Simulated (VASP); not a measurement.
Calculation: r2SCAN meta-GGA, VASP's PBE PAW potentials (set 64) (plane waves; VASP 6.6.1).

VASP input:

**INCAR**
```
ALGO  =  Normal
DIPOL  =  0.5 0.5 0.5
EDIFF  =  1E-6
ENCUT  =  400
IDIPOL  =  3
ISMEAR  =  1
LASPH  =  T
LCHARG  =  F
LDIPOL  =  T
LMAXMIX  =  6
LMIXTAU  =  T
LORBIT  =  11
LREAL  =  F
LVHAR  =  T
LWAVE  =  F
METAGGA  =  R2SCAN
NELM  =  100
NELMIN  =  4
PREC  =  Normal
SIGMA  =  0.1
SYSTEM  =  W(211) slab
```

File POSCAR:
```
W(211) slab
1
    2.7476926396     0.0000000000     0.0000000000
    0.0000000000     4.4869638873     0.0000000000
    0.0000000000     0.0000000000    24.1275052937
W
7
Direct
  0.4717134576   0.5000000000   0.3463691121
  0.8346041936   0.0000000000   0.3914945357
  0.1774109873   0.5000000000   0.4456483288
  0.5000000000   0.0000000000   0.5000000000
  0.8225890127   0.5000000000   0.5543516712
  0.1653958064   0.0000000000   0.6085054643
  0.5282865424   0.5000000000   0.6536308879
```

### KPOINTS
```
kpoints
0
Gamma
 10 6 1
```

POTCAR, in this order: W_sv (PBE.64 set). Program: vasp_std. Read from the step before: WAVECAR.

Output of the run:

### OSZICAR
```
       N       E                     dE             d eps       ncg     rms          rms(c)
DAV:   1    -0.353745992226E+03   -0.35375E+03   -0.20687E-05  2240   0.225E-02    0.331E-03
DAV:   2    -0.353745996662E+03   -0.44353E-05   -0.64711E-06  2314   0.216E-02    0.290E-03
DAV:   3    -0.353745996589E+03    0.73180E-07   -0.37312E-06  2130   0.183E-02    0.104E-03
DAV:   4    -0.353745992738E+03    0.38508E-05   -0.12062E-06  1864   0.722E-03    0.624E-04
DAV:   5    -0.353745991815E+03    0.92241E-06   -0.33519E-07  1770   0.412E-03
   1 F= -.35374599E+03 E0= -.35374622E+03  d E =0.683042E-03
```

**OUTCAR**
```
------------------------ aborting loop because EDIFF is reached ----------------------------------------
  FORCE on cell =-STRESS in cart. coord.  units (eV):
  Direction    XX          YY          ZZ          XY          YZ          ZX
  --------------------------------------------------------------------------------------
  Total       -5.7478895     -4.0990944     -0.0808453      0.0000000      0.0000000      0.1021961
  in kB      -30.9589234    -22.0782861     -0.4354438      0.0000000      0.0000000      0.5504420
  external PRESSURE =     -17.8242178 kB  Pullay stress =       0.0000000 kB
  volume of cell :      297.46
      direct lattice vectors                 reciprocal lattice vectors
     2.747692640  0.000000000  0.000000000     0.363941725  0.000000000  0.000000000
     0.000000000  4.486963887  0.000000000     0.000000000  0.222867851  0.000000000
     0.000000000  0.000000000 24.127505294     0.000000000  0.000000000  0.041446473
 POSITION                                       TOTAL-FORCE (eV/Angst)
 -----------------------------------------------------------------------------------
      1.29612      2.24348      8.35702        -0.015860      0.000000      0.003754
      2.29324      0.00000      9.44579         0.012554     -0.000000     -0.011117
      0.48747      2.24348     10.75238        -0.024489     -0.000000     -0.004555
      1.37385      0.00000     12.06375         0.000000     -0.000000     -0.000000
      2.26022      2.24348     13.37512         0.024489     -0.000000      0.004555
      0.45446      0.00000     14.68172        -0.012554     -0.000000      0.011117
      1.45157      2.24348     15.77048         0.015860     -0.000000     -0.003754
 -----------------------------------------------------------------------------------
    total drift:                               -0.000000      0.000000      0.000000
  FREE ENERGIE OF THE ION-ELECTRON SYSTEM (eV)
  ---------------------------------------------------
  free  energy   TOTEN  =      -353.7459918153 eV

  energy  without entropy=     -353.7466748577  energy(sigma->0) =     -353.74621950

 total charge

# of ion       s       p       d       tot
------------------------------------------
    1        2.430   6.213   3.383  12.025
    2        2.400   6.313   3.302  12.016
    3        2.403   6.341   3.366  12.110
    4        2.389   6.343   3.325  12.056
    5        2.403   6.341   3.366  12.110
    6        2.400   6.313   3.302  12.016
    7        2.430   6.213   3.383  12.025
--------------------------------------------------
tot         16.854  44.077  23.427  84.357
```
(Selected blocks of OUTCAR.)

This is a static run at fixed geometry: its electronic loop converged, and forces of up to 0.025 eV/Å remain on the atoms.

The cell is a thin slab with vacuum, built from W (bcc): (211) face.
